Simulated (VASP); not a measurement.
Method: RPBE GGA, VASP's PBE PAW potentials (set 64) (plane waves; VASP).

The input files of a VASP run:

File KPOINTS:
```
Automatic
0
Gamma
1 1 1
0 0 0
```

File POSCAR:
```
Mg atom
1
   12.0000000000     0.0000000000     0.0000000000
    0.0000000000    12.5000000000     0.0000000000
    0.0000000000     0.0000000000    13.0000000000
Mg
1
Direct
  0.0000000000   0.0000000000   0.0000000000
```

INCAR:
```
! general
SYSTEM =Mg atom
PREC   =Normal
ENCUT  =520
LREAL  =.False.
LASPH  =.True.
ISYM   =0

! electronic loop
EDIFF  =1E-6
NELM   =200
ALGO   =All

! smearing
ISMEAR =0
SIGMA  =0.01

! functional
GGA    =RP

! spin
ISPIN  =2
MAGMOM =0
NUPDOWN=0

! output
LWAVE  =.False.
LCHARG =.False.
LORBIT =10
```

POTCAR, in this order: Mg (PBE.64 set). Program: vasp_gam. Read from the step before: WAVECAR.

What VASP printed:

### OUTCAR
```
 ion  position               nearest neighbor table
   1  0.000  0.000  0.000-
 Subroutine IBZKPT returns following result:
 Found      1 irreducible k-points:

 Following reciprocal coordinates:
            Coordinates               Weight
  0.000000  0.000000  0.000000      1.000000
   k-points           NKPTS =      1   k-points in BZ     NKDIM =      1   number of bands    NBANDS=      5
   number of dos      NEDOS =    301   number of ions     NIONS =      1
   total plane-waves  NPLWV = 392000
   dimension x,y,z NGX =    70 NGY =   70 NGZ =   80
   dimension x,y,z NGXF=   140 NGYF=  140 NGZF=  160
   ions per type =               1
   PREC   = normal    normal or accurate (medium, high low for compatibility)
   ISTART =      1    job   : 0-new  1-cont  2-samecut
   ICHARG =      0    charge: 1-file 2-atom 10-const
   ISPIN  =      2    spin polarized calculation?
   LNONCOLLINEAR =      F non collinear calculations
   LSORBIT =      F    spin-orbit coupling
   INIWAV =      1    electr: 0-lowe 1-rand  2-diag
   ENCUT  =  520.0 eV  38.22 Ry    6.18 a.u.  22.31 23.24 24.17*2*pi/ulx,y,z
   NELM   =    200;   NELMIN=  2; NELMDL=  0     # of ELM steps
   EDIFF  = 0.1E-05   stopping-criterion for ELM
   LREAL  =      F    real-space projection
...
```

**OSZICAR**
```
       N       E                     dE             d eps       ncg     rms           ort
SDA:   1     0.222916299691E-03    0.22292E-03    0.00000E+00     5   0.825E-02   0.000E+00
CGA:   2    -0.268393017221E-02   -0.29068E-02   -0.28991E-02     5   0.528E-03   0.511E-04
CGA:   3    -0.291592339180E-02   -0.23199E-03   -0.23299E-03     5   0.611E-04  -0.440E-05
CGA:   4    -0.294200154012E-02   -0.26078E-04   -0.25980E-04     5   0.830E-05   0.541E-06
CGA:   5    -0.294638024445E-02   -0.43787E-05   -0.42396E-05     5   0.151E-05   0.559E-06
CGA:   6    -0.294717814248E-02   -0.79790E-06   -0.81298E-06     5   0.127E-06  -0.676E-07
   1 F= -.29471781E-02 E0= -.29471781E-02  d E =-.609078E-15  mag=     0.0000
```

OUTCAR:
```
------------------------ aborting loop because EDIFF is reached ----------------------------------------
  FORCE on cell =-STRESS in cart. coord.  units (eV):
  Direction    XX          YY          ZZ          XY          YZ          ZX
  --------------------------------------------------------------------------------------
  Total       -0.0038627     -0.0022121     -0.0012948     -0.0000000      0.0000000      0.0000000
  in kB       -0.0031737     -0.0018175     -0.0010639     -0.0000000      0.0000000      0.0000000
  external PRESSURE =      -0.0020184 kB  Pullay stress =       0.0000000 kB
  volume of cell :     1950.00
      direct lattice vectors                 reciprocal lattice vectors
    12.000000000  0.000000000  0.000000000     0.083333333  0.000000000  0.000000000
     0.000000000 12.500000000  0.000000000     0.000000000  0.080000000  0.000000000
     0.000000000  0.000000000 13.000000000     0.000000000  0.000000000  0.076923077
 POSITION                                       TOTAL-FORCE (eV/Angst)
 -----------------------------------------------------------------------------------
      0.00000      0.00000      0.00000        -0.000000      0.000000      0.000000
 -----------------------------------------------------------------------------------
    total drift:                               -0.000000      0.000000      0.000000
  FREE ENERGIE OF THE ION-ELECTRON SYSTEM (eV)
  ---------------------------------------------------
  free  energy   TOTEN  =        -0.0029471781 eV

  energy  without entropy=       -0.0029471781  energy(sigma->0) =       -0.00294718

 total charge

# of ion       s       p       d       tot
------------------------------------------
    1        0.351   0.000   0.000   0.351

 magnetization (x)

# of ion       s       p       d       tot
------------------------------------------
    1       -0.000   0.000   0.000  -0.000
```
(Selected blocks of OUTCAR.)

The atom is in its ground state, the closed-shell 3s² singlet.

The cell is a free atom in a box.
